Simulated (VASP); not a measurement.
# A VASP study of GeRh (r2SCAN + rVV10): structure first, properties next, part 3 of 8

Aim: relax GeRh, then compute properties on the relaxed cell. The start is a computed cell from the Materials Project.

VASP 6.6.1; r2SCAN with rVV10; plane waves and PAW (Ge_d, Rh_pv).

Still holding for the runs below: The k-mesh is coarse for a metal.

So far. Step 2 (Full relaxation (r2SCAN + rVV10)): It ends with a largest force of 0.009 eV/Å and a pressure of 0.00 GPa. Step 3 (Second relaxation): It ends with a largest force of 0.009 eV/Å and a pressure of -0.08 GPa. The volume moved by under 0.01 %: the run met its threshold at the first step.

### Step 4. Single point with fields (r2SCAN + rVV10)

The relaxed cell gets a fresh self-consistent run, on a basis set for its own volume, to fix the density and to check the remaining stress.

Input file INCAR:

```
SYSTEM = GeRh
PREC = Accurate
ENCUT = 410
EDIFF = 1E-06
NELM = 100
ISMEAR = 0
SIGMA = 0.05
LREAL = .FALSE.
ALGO = Normal
METAGGA = R2SCAN
LUSE_VDW = .TRUE.
IVDW_NL = 2
BPARAM = 11.95
CPARAM = 0.0093
LASPH = .TRUE.
NBANDS = 71
LORBIT = 11
LWAVE = .FALSE.
LCHARG = .TRUE.
ISIF = 2
LELF = .TRUE.
LVHAR = .TRUE.
```

Input file POSCAR:

```
GeRh
1.0
    4.8643789848      0.0000000000      0.0000000000
    0.0000000000      4.8643789848      0.0000000000
    0.0000000000      0.0000000000      4.8643789848
Ge Rh
4 4
Direct
    0.1636097981      0.3363902019      0.6636097981
    0.3363902019      0.6636097981      0.1636097981
    0.6636097981      0.1636097981      0.3363902019
    0.8363902019      0.8363902019      0.8363902019
    0.8752009969      0.6247990031      0.3752009969
    0.6247990031      0.3752009969      0.8752009969
    0.3752009969      0.8752009969      0.6247990031
    0.1247990031      0.1247990031      0.1247990031
```

Input file KPOINTS:

```
Automatic mesh
0
Gamma
5 5 5
0 0 0
```

The projector-augmented-wave data sets are Ge_d and Rh_pv (PBE family, release 64).

The run is started by

```sh
$ mpirun -np 4 vasp_std
```

The program printed:

```text
[banner, memory and clock lines left out]
running    4 mpi-ranks, on    1 nodes
 distrk:  each k-point on    4 cores,    1 groups
 distr:  one band on    1 cores,    4 groups

 POSCAR found type information on POSCAR GeRh
 POSCAR found :  2 types and       8 ions
 [... a notice as in an earlier step ...]

 [... a notice as in an earlier step ...]

 LDA part: xc-table for (None), standard interpolation
|                                                                             |
|           W    W    AA    RRRRR   N    N  II  N    N   GGGG   !!!           |
|           W    W   A  A   R    R  NN   N  II  NN   N  G    G  !!!           |
|           W    W  A    A  R    R  N N  N  II  N N  N  G       !!!           |
|           W WW W  AAAAAA  RRRRR   N  N N  II  N  N N  G  GGG   !            |
|           WW  WW  A    A  R   R   N   NN  II  N   NN  G    G                |
|           W    W  A    A  R    R  N    N  II  N    N   GGGG   !!!           |
|                                                                             |
|     The number of bands has been changed from the values supplied in        |
|     The orbitals not found in the WAVECAR file will be initialized with     |
|     random numbers, which is usually adequate. For correlated               |
|     calculations, however, you should redo the groundstate calculation.     |
|     I found NBANDS = 71. Now, NBANDS = 72.                                  |
|                                                                             |

 POSCAR, INCAR and KPOINTS ok, starting setup
 FFT: planning ... GRIDC
 FFT: planning ... GRID_SOFT
 FFT: planning ... GRID
 WAVECAR not read
 entering main loop
       N       E                     dE             d eps       ncg     rms          rms(c)
Total rVV10 correction in eV:      2.7129192   120.5192660
DAV:   1     0.149827065711E+04    0.14983E+04   -0.49156E+04  2280   0.386E+03
DAV:   2     0.908616315161E+02   -0.14074E+04   -0.13490E+04  1584   0.105E+03
DAV:   3    -0.160449505606E+03   -0.25131E+03   -0.24125E+03  1664   0.259E+02
DAV:   4    -0.176920102248E+03   -0.16471E+02   -0.16236E+02  1832   0.737E+01
DAV:   5    -0.177384163940E+03   -0.46406E+00   -0.46382E+00  1736   0.137E+01    0.258E+01
Total rVV10 correction in eV:      2.6414363   120.5192575
DAV:   6    -0.153805107044E+03    0.23579E+02   -0.20934E+01  1728   0.270E+01    0.723E+00
Total rVV10 correction in eV:      2.6545523   120.5192572
DAV:   7    -0.153326365645E+03    0.47874E+00   -0.19910E+00  1784   0.905E+00    0.524E+00
Total rVV10 correction in eV:      2.6402742   120.5192573
DAV:   8    -0.153321229473E+03    0.51362E-02   -0.18041E-01  1848   0.232E+00    0.195E+00
Total rVV10 correction in eV:      2.6323164   120.5192573
DAV:   9    -0.153315984282E+03    0.52452E-02   -0.54883E-02  1744   0.164E+00    0.200E-01
Total rVV10 correction in eV:      2.6317446   120.5192573
DAV:  10    -0.153316947893E+03   -0.96361E-03   -0.42877E-03  1936   0.544E-01    0.936E-02
Total rVV10 correction in eV:      2.6316013   120.5192573
DAV:  11    -0.153317114056E+03   -0.16616E-03   -0.53486E-04  1912   0.130E-01    0.459E-02
Total rVV10 correction in eV:      2.6318216   120.5192573
DAV:  12    -0.153317089933E+03    0.24123E-04   -0.63258E-05  1976   0.648E-02    0.120E-02
Total rVV10 correction in eV:      2.6318852   120.5192573
DAV:  13    -0.153317085595E+03    0.43378E-05   -0.10065E-05  1744   0.242E-02    0.533E-03
Total rVV10 correction in eV:      2.6318678   120.5192573
DAV:  14    -0.153317087990E+03   -0.23945E-05   -0.10375E-06  1024   0.881E-03    0.113E-03
Total rVV10 correction in eV:      2.6318748   120.5192573
DAV:  15    -0.153317086956E+03    0.10343E-05   -0.41372E-07   944   0.373E-03    0.628E-04
Total rVV10 correction in eV:      2.6318781   120.5192573
DAV:  16    -0.153317087025E+03   -0.69151E-07   -0.70311E-08   920   0.199E-03
Total rVV10 correction in eV:      2.6318762   120.5192573
Total rVV10 correction in eV:      2.6318771   120.5192573
   1 F= -.15331709E+03 E0= -.15331618E+03  d E =-.180652E-02
```

Elapsed: 81 s, on 4 MPI ranks of Intel Xeon Platinum 8488C (Sapphire Rapids), shared host; peak memory 0.77 GiB.

From OUTCAR (step 4):

```text
 Found     11 irreducible k-points:

   k-points           NKPTS =     11   k-points in BZ     NKDIM =     11   number of bands    NBANDS=     72

   NELECT =     116.0000    total number of electrons

 E-fermi :  10.4419

 k-point     3 :       0.4000    0.0000    0.0000
  band No.  band energies     occupation
    ...
     54       8.7940      2.00000
     55       9.3457      2.00000
     56       9.4921      2.00000
     57       9.7680      2.00000
     58       9.8346      2.00000
     59      11.6572      0.00000
     60      11.9329      0.00000
     61      11.9844      0.00000
     62      12.2922      0.00000
     63      13.6772      0.00000
    ...

 k-point     6 :      -0.2000    0.4000    0.0000
  band No.  band energies     occupation
    ...
     54       8.5692      2.00000
     55       9.1206      2.00000
     56       9.3875      2.00000
     57       9.7084      2.00000
     58      10.0125      2.00000
     59      11.6565      0.00000
     60      11.9859      0.00000
     61      12.1984      0.00000
     62      12.8879      0.00000
     63      13.4416      0.00000
    ...

  Total       -0.0561572     -0.0561572     -0.0561572      0.0000000     -0.0000000      0.0000000
  in kB       -0.7816892     -0.7816892     -0.7816892      0.0000000     -0.0000000      0.0000000
  external PRESSURE =      -0.7816892 kB  Pullay stress =       0.0000000 kB

 POSITION                                       TOTAL-FORCE (eV/Angst)
 -----------------------------------------------------------------------------------
      0.79586      1.63633      3.22805        -0.000893      0.000893     -0.000893
      1.63633      3.22805      0.79586         0.000893     -0.000893     -0.000893
      3.22805      0.79586      1.63633        -0.000893     -0.000893      0.000893
      4.06852      4.06852      4.06852         0.000893      0.000893      0.000893
      4.25731      3.03926      1.82512        -0.004949      0.004949     -0.004949
      3.03926      1.82512      4.25731         0.004949     -0.004949     -0.004949
      1.82512      4.25731      3.03926        -0.004949     -0.004949      0.004949
      0.60707      0.60707      0.60707         0.004949      0.004949      0.004949
 -----------------------------------------------------------------------------------
    total drift:                               -0.000002      0.000001     -0.000000

  FREE ENERGIE OF THE ION-ELECTRON SYSTEM (eV)
  ---------------------------------------------------
  free  energy   TOTEN  =      -153.3170870247 eV

  energy  without entropy=     -153.3152805047  energy(sigma->0) =     -153.31618376

[... 14 parts as in an earlier step ...]
```

Numbers from this step:

* SCF cycles: 16
* bands: 72
* pressure: -0.07817 GPa

Valence electrons inside each PAW sphere by angular momentum. Sphere charges, by row:

| atom | s (e) | p (e) | d (e) | tot (e) |
| --- | --- | --- | --- | --- |
| Ge1 | 1.097 | 1.187 | 10.12 | 12.4 |
| Ge2 | 1.097 | 1.187 | 10.12 | 12.4 |
| Ge3 | 1.097 | 1.187 | 10.12 | 12.4 |
| Ge4 | 1.097 | 1.187 | 10.12 | 12.4 |
| Rh5 | 0.33 | 6.291 | 7.347 | 13.97 |
| Rh6 | 0.33 | 6.291 | 7.347 | 13.97 |
| Rh7 | 0.33 | 6.291 | 7.347 | 13.97 |
| Rh8 | 0.33 | 6.291 | 7.347 | 13.97 |

ELF in the ac plane at fractional y = 0.125, with atoms of Ge and Rh within 0.2 Å of it. It is the smooth field of the valence electrons, not physical close to the nuclei.

Ten even steps from '0' (0.09) to '9' (0.48), each cell a mean:
```
46642322344554
44544332344565
67776432334556
67886433334434
47997433454212
47997446876301
37996469987531
35665689856764
43334689312787
56643588312897
76675578747986
60067468888866
70066357887646
76773234455434
```
Columns run along a (4.9 Å), rows up along c (4.9 Å). Atoms in or near the plane, at fractional coordinates: Ge at (0.66, 0.34), Rh at (0.12, 0.12).

Valence density in the ac plane at fractional y = 0.125, with atoms of Ge and Rh within 0.2 Å of it. It is the smooth field of the valence electrons, not physical close to the nuclei.

Ten steps, logarithmic in the rise over the least value, from '0' (0 e/Å³) to '9' (13 e/Å³), each cell a mean:
```
34431001111112
22221001121111
11211111111111
11222111111000
11222211110000
01222221111000
01111122333100
01111123676310
12211125899621
35532125899622
67763113676423
78975211343224
78974111111124
67763100111113
```
Columns run along a (4.9 Å), rows up along c (4.9 Å). Atoms in or near the plane, at fractional coordinates: Ge at (0.66, 0.34), Rh at (0.12, 0.12).

Electrostatic potential energy in the ac plane at fractional y = 0.125, with atoms of Ge and Rh within 0.2 Å of it. With pseudopotentials it is smooth inside the atoms' cores, unlike the true potential.

Ten even steps from '_' (-60 eV) to '@' (1 eV), each cell a mean:
```
%%****##@@@@@@@@@@@@@@@@@@@@
@@@@@@@@@@@@@@@@@@@@@@@@@@@@
@@@@@@@@@@@@@@@@@@@@@@@@@@@@
@@@@@@@@@@@@@@@@@@@@@@@@@@@@
@@@@%%%%@@@@@@@@@@@@@@@@@@@@
@@@@@@@@@@@@@@@@@@@@@@@@@@@@
@@@@@@@@@@@@@@@@##**##%%@@@@
@@@@@@@@@@@@@@##==::--**@@@@
@@@@@@@@@@@@%%++..__..==%%@@
##++++##@@@@%%++..__..==%%@@
--....--##@@@@##--::--**%%##
..____..++@@@@@@##**##%%@@**
..____..++@@@@@@@@@@@@@@@@**
--....--##@@@@@@@@@@@@@@@@%%
```
Columns run along a (4.9 Å; values clipped at the 3rd and 97th percentile), rows up along c (4.9 Å). Atoms in or near the plane, at fractional coordinates: Ge at (0.66, 0.34), Rh at (0.12, 0.12).

In this run the pressure is -0.08 GPa, small enough to go on.

### Step 5. Band structure (r2SCAN + rVV10)

The mesh alone shows little of the dispersion and can miss band extrema, so KPOINTS_OPT adds a path through the symmetry points after the self-consistent cycle.

Changes to INCAR since step 4:

```diff
@@ -15,8 +15,6 @@
 LASPH = .TRUE.
-NBANDS = 71
+NBANDS = 83
 LORBIT = 11
 LWAVE = .FALSE.
-LCHARG = .TRUE.
-ISIF = 2
-LELF = .TRUE.
-LVHAR = .TRUE.
+LCHARG = .FALSE.
+KPAR = 4
```

POSCAR is that of step 4.

KPOINTS is that of step 4.

Input file KPOINTS_OPT:

```
Line mode
12
Line-mode
Reciprocal
  0.00000000   0.00000000   0.00000000 GAMMA
  0.00000000   0.50000000   0.00000000 X

  0.00000000   0.50000000   0.00000000 X
  0.50000000   0.50000000   0.00000000 M

  0.50000000   0.50000000   0.00000000 M
  0.00000000   0.00000000   0.00000000 GAMMA

  0.00000000   0.00000000   0.00000000 GAMMA
  0.50000000   0.50000000   0.50000000 R

  0.50000000   0.50000000   0.50000000 R
  0.00000000   0.50000000   0.00000000 X

  0.50000000   0.50000000   0.00000000 M
  0.50000000   0.50000000   0.50000000 R
```

The run is started by

```sh
$ mpirun -np 4 vasp_std
```

The program printed:

```text
[... set-up lines as in an earlier step ...]
 entering main loop
       N       E                     dE             d eps       ncg     rms          rms(c)
Total rVV10 correction in eV:      2.7129192   120.5192660
Total rVV10 correction in eV:      2.7129192   120.5192660
Total rVV10 correction in eV:      2.7129192   120.5192660
Total rVV10 correction in eV:      2.7129192   120.5192660
DAV:   1     0.140667279075E+04    0.14067E+04   -0.46307E+04  2677   0.334E+03
DAV:   2     0.756293052450E+02   -0.13310E+04   -0.12447E+04  1826   0.893E+02
DAV:   3    -0.163142773566E+03   -0.23877E+03   -0.22854E+03  1903   0.226E+02
DAV:   4    -0.177025737602E+03   -0.13883E+02   -0.13736E+02  2067   0.609E+01
DAV:   5    -0.177393648574E+03   -0.36791E+00   -0.36769E+00  2164   0.105E+01    0.257E+01
Total rVV10 correction in eV:      2.6415838   120.5192575
Total rVV10 correction in eV:      2.6415838   120.5192575
Total rVV10 correction in eV:      2.6415838   120.5192575
Total rVV10 correction in eV:      2.6415838   120.5192575
DAV:   6    -0.153806761515E+03    0.23587E+02   -0.16958E+01  1966   0.234E+01    0.727E+00
Total rVV10 correction in eV:      2.6547823   120.5192572
Total rVV10 correction in eV:      2.6547823   120.5192572
Total rVV10 correction in eV:      2.6547823   120.5192572
Total rVV10 correction in eV:      2.6547823   120.5192572
DAV:   7    -0.153331789895E+03    0.47497E+00   -0.14594E+00  2094   0.802E+00    0.529E+00
Total rVV10 correction in eV:      2.6404163   120.5192573
Total rVV10 correction in eV:      2.6404163   120.5192573
Total rVV10 correction in eV:      2.6404163   120.5192573
Total rVV10 correction in eV:      2.6404163   120.5192573
DAV:   8    -0.153319644772E+03    0.12145E-01   -0.15098E-01  2116   0.214E+00    0.193E+00
Total rVV10 correction in eV:      2.6323478   120.5192573
Total rVV10 correction in eV:      2.6323478   120.5192573
Total rVV10 correction in eV:      2.6323478   120.5192573
Total rVV10 correction in eV:      2.6323478   120.5192573
DAV:   9    -0.153315992348E+03    0.36524E-02   -0.40093E-02  2225   0.128E+00    0.193E-01
Total rVV10 correction in eV:      2.6316249   120.5192573
Total rVV10 correction in eV:      2.6316249   120.5192573
Total rVV10 correction in eV:      2.6316249   120.5192573
Total rVV10 correction in eV:      2.6316249   120.5192573
DAV:  10    -0.153317017550E+03   -0.10252E-02   -0.41699E-03  2172   0.521E-01    0.836E-02
Total rVV10 correction in eV:      2.6316141   120.5192573
Total rVV10 correction in eV:      2.6316141   120.5192573
Total rVV10 correction in eV:      2.6316141   120.5192573
Total rVV10 correction in eV:      2.6316141   120.5192573
DAV:  11    -0.153317110941E+03   -0.93390E-04   -0.32225E-04  2081   0.908E-02    0.426E-02
Total rVV10 correction in eV:      2.6318537   120.5192573
Total rVV10 correction in eV:      2.6318537   120.5192573
Total rVV10 correction in eV:      2.6318537   120.5192573
Total rVV10 correction in eV:      2.6318537   120.5192573
DAV:  12    -0.153317087036E+03    0.23905E-04   -0.43513E-05  2428   0.481E-02    0.969E-03
Total rVV10 correction in eV:      2.6318775   120.5192573
Total rVV10 correction in eV:      2.6318775   120.5192573
Total rVV10 correction in eV:      2.6318775   120.5192573
Total rVV10 correction in eV:      2.6318775   120.5192573
DAV:  13    -0.153317086427E+03    0.60935E-06   -0.44061E-06  1681   0.121E-02
Total rVV10 correction in eV:      2.6318609   120.5192573
Total rVV10 correction in eV:      2.6318609   120.5192573
Total rVV10 correction in eV:      2.6318609   120.5192573
Total rVV10 correction in eV:      2.6318609   120.5192573
Total rVV10 correction in eV:      2.6318680   120.5192573
Total rVV10 correction in eV:      2.6318680   120.5192573
Total rVV10 correction in eV:      2.6318680   120.5192573
Total rVV10 correction in eV:      2.6318680   120.5192573
   1 F= -.15331709E+03 E0= -.15331618E+03  d E =-.180623E-02
 Start KPOINTS_OPT (optional k-point list driver)
k-point batch [1-11\72]
       N       E                     dE             ncg
DAV:   1     0.427061359980E+04   -0.51942E+04     2637
DAV:   2    -0.104040510542E+05   -0.14675E+05     1826
DAV:   3    -0.129328223113E+05   -0.25288E+04     1919
DAV:   4    -0.130724612164E+05   -0.13964E+03     2001
DAV:   5    -0.130761960286E+05   -0.37348E+01     2276
DAV:   6    -0.130763102113E+05   -0.11418E+00     2449
DAV:   7    -0.130763128318E+05   -0.26204E-02     2428
DAV:   8    -0.130763128983E+05   -0.66556E-04     2372
DAV:   9    -0.130763128997E+05   -0.13996E-05     1444
DAV:  10    -0.130763128998E+05   -0.10408E-06     1220
[...]
k-point batch [67-72\72]
       N       E                     dE             ncg
DAV:   1     0.176483098711E+05   -0.17105E+05     1427
DAV:   2     0.930185905151E+04   -0.83465E+04      996
DAV:   3     0.785554760521E+04   -0.14463E+04     1046
DAV:   4     0.777351295421E+04   -0.82035E+02     1101
DAV:   5     0.777128773523E+04   -0.22252E+01     1237
DAV:   6     0.777121442079E+04   -0.73314E-01     1327
DAV:   7     0.777121305662E+04   -0.13642E-02     1277
DAV:   8     0.777121301102E+04   -0.45609E-04     1409
DAV:   9     0.777121301079E+04   -0.22959E-06      733
```

The job ended after 4 min (4 MPI ranks; peak memory 1.4 GiB; 16 min of CPU time).

OUTCAR, selected parts (step 5):

```text
   k-points           NKPTS =     11   k-points in BZ     NKDIM =     11   number of bands    NBANDS=     83

   NELECT =     116.0000    total number of electrons

 E-fermi :  10.4419

 k-point     1 :       0.0000    0.0000    0.0000
  band No.  band energies     occupation
    ...
     55       9.2181      2.00000
     56       9.2181      2.00000
     57      10.2437      2.00000
     58      10.2437      2.00000
     59      10.2437      2.00000
     60      12.6406      0.00000
     61      12.6406      0.00000
     62      12.6406      0.00000
     63      14.0197      0.00000
     64      14.0197      0.00000
    ...

  Total       -0.1401273     -0.1401273     -0.1401273      0.0000000      0.0000000      0.0000000
  in kB       -1.9505229     -1.9505229     -1.9505229      0.0000000      0.0000000      0.0000000
  external PRESSURE =      -1.9505229 kB  Pullay stress =       0.0000000 kB

 POSITION                                       TOTAL-FORCE (eV/Angst)
 -----------------------------------------------------------------------------------
      0.79586      1.63633      3.22805        -0.001260      0.001260     -0.001260
      1.63633      3.22805      0.79586         0.001260     -0.001260     -0.001260
      3.22805      0.79586      1.63633        -0.001260     -0.001260      0.001260
      4.06852      4.06852      4.06852         0.001260      0.001260      0.001260
      4.25731      3.03926      1.82512        -0.005167      0.005167     -0.005167
      3.03926      1.82512      4.25731         0.005167     -0.005167     -0.005167
      1.82512      4.25731      3.03926        -0.005167     -0.005167      0.005167
      0.60707      0.60707      0.60707         0.005167      0.005167      0.005167
 -----------------------------------------------------------------------------------
    total drift:                               -0.000002      0.000001     -0.000000

  FREE ENERGIE OF THE ION-ELECTRON SYSTEM (eV)
  ---------------------------------------------------
  free  energy   TOTEN  =      -153.3170864265 eV

  energy  without entropy=     -153.3152801976  energy(sigma->0) =     -153.31618331

[... 9 parts as in an earlier step ...]

[... 7 further parts left out ...]
```

Spin-orbit coupling is off here; it would split degenerate levels.

Numbers from this step:

```yaml
scf_cycles: 13
bands: 83
pressure: -0.1951 GPa
```

The electronic bands at the labelled points (eV, zero at the Fermi level; # counts the bands kept):

| point | #21 | #22 | #23 | #24 | #25 | #26 | #27 | #28 |
| --- | --- | --- | --- | --- | --- | --- | --- | --- |
| Γ | -1.22 | -1.22 | -0.20 | -0.20 | -0.20 | 2.20 | 2.20 | 2.20 |
| 0.45 of the way | -1.28 | -0.80 | -0.57 | -0.35 | 0.88 | 1.61 | 1.97 | 2.25 |
| X | -0.98 | -0.98 | -0.71 | -0.71 | 1.31 | 1.31 | 1.61 | 1.61 |
| 0.45 of the way | -1.26 | -1.26 | -0.54 | -0.54 | 1.36 | 1.36 | 2.19 | 2.19 |
| M | -1.65 | -1.65 | 0.15 | 0.15 | 0.40 | 0.40 | 2.09 | 2.09 |
| 0.45 of the way | -1.46 | -1.00 | -0.78 | -0.25 | 0.88 | 1.33 | 2.12 | 2.44 |
| Γ | -1.22 | -1.22 | -0.20 | -0.20 | -0.20 | 2.20 | 2.20 | 2.20 |
| 0.45 of the way | -1.57 | -1.05 | -0.78 | -0.13 | 0.59 | 1.49 | 1.55 | 2.66 |
| R | -1.70 | -1.70 | -0.35 | -0.35 | -0.35 | -0.35 | 3.85 | 3.85 |
| 0.45 of the way | -1.56 | -1.56 | -0.49 | -0.49 | 0.70 | 0.70 | 2.12 | 2.12 |
| X | -0.98 | -0.98 | -0.71 | -0.71 | 1.31 | 1.31 | 1.61 | 1.61 |
| jump to M | -1.65 | -1.65 | 0.15 | 0.15 | 0.40 | 0.40 | 2.09 | 2.09 |
| 0.45 of the way | -1.73 | -1.73 | -0.29 | -0.29 | 0.28 | 0.28 | 2.43 | 2.43 |
| R | -1.70 | -1.70 | -0.35 | -0.35 | -0.35 | -0.35 | 3.85 | 3.85 |

Of the projections kept (Ge, Rh), the largest for each band there; the rest of the weight can lie on other orbitals:

```csv
point,#21,#22,#23,#24,#25,#26,#27,#28
Γ,Rh 0.85,Rh 0.85,Rh 0.90,Rh 0.90,Rh 0.90,Rh 0.56,Rh 0.56,Rh 0.56
X,Rh 0.89,Rh 0.89,Rh 0.94,Rh 0.94,Rh 0.70,Rh 0.70,Rh 0.76,Rh 0.76
M,Rh 0.94,Rh 0.94,Rh 0.80,Rh 0.80,Rh 0.76,Rh 0.76,Rh 0.71,Rh 0.71
Γ,Rh 0.85,Rh 0.85,Rh 0.90,Rh 0.90,Rh 0.90,Rh 0.56,Rh 0.56,Rh 0.56
R,Rh 0.95,Rh 0.95,Rh 0.92,Rh 0.92,Rh 0.92,Rh 0.92,Ge 0.76,Ge 0.76
X,Rh 0.89,Rh 0.89,Rh 0.94,Rh 0.94,Rh 0.70,Rh 0.70,Rh 0.76,Rh 0.76
```

There is no gap at this level.

(Part 3 of 8 ends here.)

[Lines on the potential files, build, host, timing and source positions are cut from VASP's logs without a mark.]

[Logs are printed without paths, hosts, clocks, repeated set-up lines and the standing remarks that a program may print on its own settings, such as how far it seeks lower states.]

[Hosts, paths, dates, database ids (printed as entryN), source tags and the programs' standing remarks are cut or masked in the printed files.]

[A measured line is paired with the nearest computed mode of its activity, which favours agreement.]

[In band tables of VASP the shares of atoms and orbitals are scaled to a sum of 1 inside the atoms' spheres.]
